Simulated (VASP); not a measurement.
# RhN (wurtzite type (invented)) (P6_3mc) in VASP: notebook

Runs on RhN (wurtzite type (invented)). Level: PBEsol. Tasks: single point, relaxation of cell and atoms.

Everything below comes from runs of VASP 6.6.1. Logs are shortened: lines on timing, memory, paths and dates and some standing lists are left out, and cuts for length are marked.

**1. The cell of the first run**

The structure is hexagonal, space group P6_3mc (No. 186). The conventional cell has a = 3.527 Å, b = 3.527 Å, c = 5.760 Å, α = 90.00°, β = 90.00°, γ = 120.00°. Within 2.9 Å of Rh (site symmetry 3m) lie 4 N at 2.16 Å. N (site symmetry 3m) has 4 Rh at 2.16 Å within 2.9 Å.

**2. Single point, PBEsol**

INCAR reads:

```
PREC = Accurate
ENCUT = 520
EDIFF = 1E-6
ISMEAR = 0
SIGMA = 0.1
LREAL = F
LASPH = T
NELM = 80
ALGO = Normal
ISIF = 2
LWAVE = F
LCHARG = F
GGA = PS
NBANDS = 28
```

KPOINTS reads:

```
Automatic mesh
0
Gamma
  6 6 4
```

POSCAR reads:

```
RhN
1.0
    3.5272660000      0.0000000000      0.0000000000
   -1.7636330000      3.0547020000      0.0000000000
    0.0000000000      0.0000000000      5.7600200000
Rh N
2 2
Direct
    0.3333330000      0.6666670000      0.0000000000
    0.6666670000      0.3333330000      0.5000000000
    0.3333330000      0.6666670000      0.3750000000
    0.6666670000      0.3333330000      0.8750000000
```

Potentials or basis: VASP PAW PBE potentials, release 64 (Rh_pv, N).

The run is started by

```console
$ cat potpaw_PBE.64/Rh_pv/POTCAR potpaw_PBE.64/N/POTCAR > POTCAR
$ mpirun -np 1 vasp_std > vasp.out
```

OUTCAR:

```text
PREC = Accurate
   ENCUT = 520
   EDIFF = 1E-6
   ISMEAR = 0
   LREAL = F
   LASPH = T
   NELM = 80
   ISIF = 2
   GGA = PS

 ion  position               nearest neighbor table
   1  0.333  0.667  0.000-   4 2.16   4 2.16   4 2.16   3 2.16
   2  0.667  0.333  0.500-   3 2.16   3 2.16   3 2.16   4 2.16
   3  0.333  0.667  0.375-   2 2.16   2 2.16   2 2.16   1 2.16
   4  0.667  0.333  0.875-   1 2.16   1 2.16   1 2.16   2 2.16

  LATTYP: Found a hexagonal cell.
 ALAT       =     3.5272660000
 C/A-ratio  =     1.6329984753

  Lattice vectors:

 A1 = (   3.5272660000,   0.0000000000,   0.0000000000)
 A2 = (  -1.7636330000,   3.0547020000,   0.0000000000)
 A3 = (   0.0000000000,   0.0000000000,   5.7600200000)

Analysis of symmetry for initial positions (statically):
=====================================================================
 Subroutine PRICEL returns:
 Original cell was already a primitive cell.

 Routine SETGRP: Setting up the symmetry group for a
 hexagonal supercell.

 Subroutine GETGRP returns: Found 12 space group operations
 (whereof  6 operations were pure point group operations)
 out of a pool of 24 trial point group operations.

The static configuration has the point symmetry C_3v.
 The point group associated with its full space group is C_6v.

Analysis of symmetry for dynamics (positions and initial velocities):
=====================================================================
 Subroutine PRICEL returns:
 Original cell was already a primitive cell.

 Routine SETGRP: Setting up the symmetry group for a
 hexagonal supercell.

 Subroutine GETGRP returns: Found 12 space group operations
 (whereof  6 operations were pure point group operations)
 out of a pool of 24 trial point group operations.

The dynamic configuration has the point symmetry C_3v.
 The point group associated with its full space group is C_6v.

 Subroutine INISYM returns: Found 12 space group operations
 (whereof  6 operations are pure point group operations),
 and found     1 'primitive' translations

----------------------------------------------------------------------------------------

                                     Primitive cell

  volume of cell :      62.0628

  direct lattice vectors                    reciprocal lattice vectors
     3.527266000  0.000000000  0.000000000     0.283505695  0.163682087  0.000000000
    -1.763633000  3.054702000  0.000000000     0.000000000  0.327364175  0.000000000
     0.000000000  0.000000000  5.760020000     0.000000000  0.000000000  0.173610508

  length of vectors
     3.527266000  3.527266033  5.760020000     0.327364178  0.327364175  0.173610508

  position of ions in fractional coordinates (direct lattice)
     0.333333000  0.666667000  0.000000000
     0.666667000  0.333333000  0.500000000
     0.333333000  0.666667000  0.375000000
     0.666667000  0.333333000  0.875000000

  ion indices of the primitive-cell ions
   primitive index   ion index
                 1           1
                 2           2
                 3           3
                 4           4

----------------------------------------------------------------------------------------

 KPOINTS: Automatic mesh

Automatic generation of k-mesh.
 Grid dimensions read from file:
 generate k-points for:    6    6    4

 Generating k-lattice:

  Cartesian coordinates                     Fractional coordinates (reciprocal lattice)
     0.047250949  0.027280348  0.000000000     0.166666667  0.000000000  0.000000000
     0.000000000  0.054560696  0.000000000     0.000000000  0.166666667  0.000000000
     0.000000000  0.000000000  0.043402627     0.000000000  0.000000000  0.250000000

  Length of vectors
     0.054560696  0.054560696  0.043402627

  Shift w.r.t. Gamma in fractional coordinates (k-lattice)
     0.000000000  0.000000000  0.000000000

 Subroutine IBZKPT returns following result:
 ===========================================

 Found     21 irreducible k-points:

 Following reciprocal coordinates:
            Coordinates               Weight
  0.000000  0.000000  0.000000      1.000000
  0.166667  0.000000  0.000000      6.000000
  0.333333  0.000000  0.000000      6.000000
  0.500000  0.000000  0.000000      3.000000
  0.166667  0.166667  0.000000      6.000000
  0.333333  0.166667  0.000000     12.000000
[... 13 lines left out ...]
  0.333333  0.166667  0.500000     12.000000
  0.333333  0.333333  0.500000      2.000000
   k-points           NKPTS =     21   k-points in BZ     NKDIM =     21   number of bands    NBANDS=     28
   number of dos      NEDOS =    301   number of ions     NIONS =      4
   total plane-waves  NPLWV =  37632
   dimension x,y,z NGX =    28 NGY =   28 NGZ =   48
   dimension x,y,z NGXF=    56 NGYF=   56 NGZF=   96
   ions per type =               2   2
   NGX,Y,Z   is equivalent  to a cutoff of  13.20, 13.20, 13.85 a.u.
   NGXF,Y,Z  is equivalent  to a cutoff of  26.39, 26.39, 27.71 a.u.
 SYSTEM =  unknown system
   PREC   = accura    normal or accurate (medium, high low for compatibility)
   ISTART =      0    job   : 0-new  1-cont  2-samecut
   ICHARG =      2    charge: 1-file 2-atom 10-const
   ISPIN  =      1    spin polarized calculation?
   LNONCOLLINEAR =      F non collinear calculations
   LSORBIT =      F    spin-orbit coupling
   LASPH  =      T    aspherical Exc in radial PAW
   ENCUT  =  520.0 eV  38.22 Ry    6.18 a.u.   6.56  6.56 10.71*2*pi/ulx,y,z
   NELM   =     80;   NELMIN=  2; NELMDL= -5     # of ELM steps
   EDIFF  = 0.1E-05   stopping-criterion for ELM
   LREAL  =      F    real-space projection
   EDIFFG = 0.1E-04   stopping-criterion for IOM
   NSW    =      0    number of steps for IOM
   IBRION =     -1    ionic relax: 0-MD 1-quasi-New 2-CG
   NFREE  =      0    steps in history (QN), initial steepest desc. (CG)
   ISIF   =      2    stress and relaxation
   ISYM   =      2    0-nonsym 1-usesym 2-fastsym
   POTIM  = 0.5000    time-step for ionic-motion
   TEBEG  =    0.0;   TEEND  =   0.0 temperature during run
   PSTRESS=    0.0 pullay stress
   NELECT =      40.0000    total number of electrons
   NUPDOWN=      -1.0000    fix difference up-down
   EMIN   =  10.00;   EMAX   =-10.00  energy-range for DOS
   EFERMI =   0.00;   METHOD = LEGACY
   ISMEAR =     0;   SIGMA  =   0.10  broadening in eV -4-tet -1-fermi 0-gaus
   EFERMI_NEDOS =   21; number of points for ismear=-14 and -15
   IALGO  =     38    algorithm
   IMIX   =      4    mixing-type and parameters
     AMIX     =   0.40;   BMIX     =  1.00
     AMIX_MAG =   1.60;   BMIX_MAG =  1.00
  volume/ion in A,a.u.               =      15.52       104.71
  Fermi-wavevector in a.u.,A,eV,Ry     =   1.414114  2.672288 27.207828  1.999719
  Thomas-Fermi vector in A             =   2.535690
   LORBIT       =      0    0 simple, 1 ext, 2 COOP (PROOUT), +10 PAW based schemes
   GGA     = PS    functional components
   LHFCALC =     F    Hartree Fock is set to
   AEXX    =    0.0000 exact exchange contribution
   IVDW    =     0    specifies the selected vdW correction
   LEPSILON=     F    determine dielectric tensor
   LRPA    =     F    only Hartree local field effects (RPA)
 non-spin polarized calculation
 Gauss-broadening in eV      SIGMA  =   0.10
  energy-cutoff  :      520.00
  volume of cell :       62.06
 maximum number of plane-waves:      1713
 NGX is ok and might be reduce to    28
   NGX = 13   NGY = 13   NGZ = 21

 number of electron      39.9999996 magnetization

 Free energy of the ion-electron system (eV)
  ---------------------------------------------------
  ext. energy  EPLUGINS =         0.00000000
  ---------------------------------------------------
  free energy    TOTEN  =       -29.46218665 eV

  energy without entropy =      -29.45477318  energy(sigma->0) =      -29.45847992

 E-fermi :   5.1927     XC(G=0): -11.1252

 val. band max:        5.1509648700   @ k =   0.5000   0.0000   0.2500
 cond. band min:       5.2575774876   @ k =   0.5000   0.0000   0.2500
 fundamental gap:      0.1066126176
 Fermi energy:         5.1926525038

 k-point     1 :       0.0000    0.0000    0.0000
  band No.  band energies     occupation
      1     -41.4287      2.00000
      2     -41.4287      2.00000
      3     -41.4224      2.00000
      4     -41.4224      2.00000
      5     -41.3966      2.00000
      6     -41.3565      2.00000
[... 20 lines left out ...]
     27      12.5075      0.00000
     28      17.6203      0.00000

 k-point     2 :       0.1667    0.0000    0.0000
  band No.  band energies     occupation
      1     -41.4363      2.00000
      2     -41.4310      2.00000
      3     -41.4303      2.00000
      4     -41.4240      2.00000
      5     -41.3933      2.00000
      6     -41.3581      2.00000
[... 20 lines left out ...]
     27      12.7790      0.00000
     28      15.6483      0.00000

 k-point     3 :       0.3333    0.0000    0.0000
  band No.  band energies     occupation
      1     -41.4513      2.00000
      2     -41.4460      2.00000
      3     -41.4355      2.00000
      4     -41.4271      2.00000
      5     -41.3854      2.00000
      6     -41.3625      2.00000
[... 20 lines left out ...]
     27      13.3789      0.00000
     28      13.9933      0.00000

 k-point     4 :       0.5000    0.0000    0.0000
  band No.  band energies     occupation
      1     -41.4587      2.00000
      2     -41.4538      2.00000
      3     -41.4377      2.00000
      4     -41.4287      2.00000
      5     -41.3798      2.00000
      6     -41.3665      2.00000
[... 485 lines left out ...]
     27      14.7151      0.00000
     28      14.7151      0.00000

 k-point    20 :       0.3333    0.1667    0.5000
  band No.  band energies     occupation
      1     -41.4539      2.00000
      2     -41.4538      2.00000
      3     -41.4371      2.00000
      4     -41.4371      2.00000
      5     -41.3717      2.00000
      6     -41.3717      2.00000
[... 20 lines left out ...]
     27      13.6628      0.00000
     28      13.6628      0.00000

 k-point    21 :       0.3333    0.3333    0.5000
  band No.  band energies     occupation
      1     -41.4513      2.00000
      2     -41.4512      2.00000
      3     -41.4447      2.00000
      4     -41.4447      2.00000
      5     -41.3711      2.00000
      6     -41.3711      2.00000
[... 20 lines left out ...]
     27      13.4123      0.00000
     28      13.4123      0.00000

------------------------ aborting loop because EDIFF is reached ----------------------------------------

  FORCE on cell =-STRESS in cart. coord.  units (eV):
  Direction    XX          YY          ZZ          XY          YZ          ZX
  --------------------------------------------------------------------------------------
  -------------------------------------------------------------------------------------
  Total      -14.2706186    -14.2706190    -11.4487335      0.0000000     -0.0000000      0.0000000
  in kB     -368.4022965   -368.4023056   -295.5540911      0.0000000     -0.0000000      0.0000000
  external PRESSURE =    -344.1195644 kB  Pullay stress =       0.0000000 kB

 VOLUME and BASIS-vectors are now :
 -----------------------------------------------------------------------------
  energy-cutoff  :      520.00
  volume of cell :       62.06
      direct lattice vectors                 reciprocal lattice vectors
     3.527266000  0.000000000  0.000000000     0.283505695  0.163682087  0.000000000
    -1.763633000  3.054702000  0.000000000     0.000000000  0.327364175  0.000000000
     0.000000000  0.000000000  5.760020000     0.000000000  0.000000000  0.173610508

 POSITION                                       TOTAL-FORCE (eV/Angst)
 -----------------------------------------------------------------------------------
     -0.00000      2.03647      0.00000        -0.000000      0.000000      0.079718
      1.76363      1.01823      2.88001         0.000000     -0.000000      0.079718
     -0.00000      2.03647      2.16001         0.000000      0.000000     -0.079718
      1.76363      1.01823      5.04002        -0.000000     -0.000000     -0.079718
 -----------------------------------------------------------------------------------
    total drift:                               -0.002693      0.001555      0.000302

  FREE ENERGIE OF THE ION-ELECTRON SYSTEM (eV)
  ---------------------------------------------------
  free  energy   TOTEN  =       -29.4621866535 eV

  energy  without entropy=      -29.4547731769  energy(sigma->0) =      -29.45847992
```

Wall time 17 s (1 thread of AMD EPYC 9R45 (Zen 5), shared host); peak memory 0.16 GiB.

What came out:

| Item | Value |
| --- | --- |
| Free energy | -29.4622 eV |
| Pressure | -34.4 GPa |
| Largest force | 0.080 eV/Å |
| Band gap on the k mesh | zero (bands 20 and 21 overlap by 1.67 eV) |

Forces on the atoms (eV/Å):
```
Rh   0.000  0.000  0.080
Rh   0.000  0.000  0.080
N    0.000  0.000 -0.080
N    0.000  0.000 -0.080
```

Caveat: the stress differs along the axes, from -37 to -30 GPa; the PAW data sets were made with another functional, which shifts forces and pressure a little.

[end of part 1 of 2]

The gap in the log of VASP goes by the Fermi energy; the results here count the filled bands.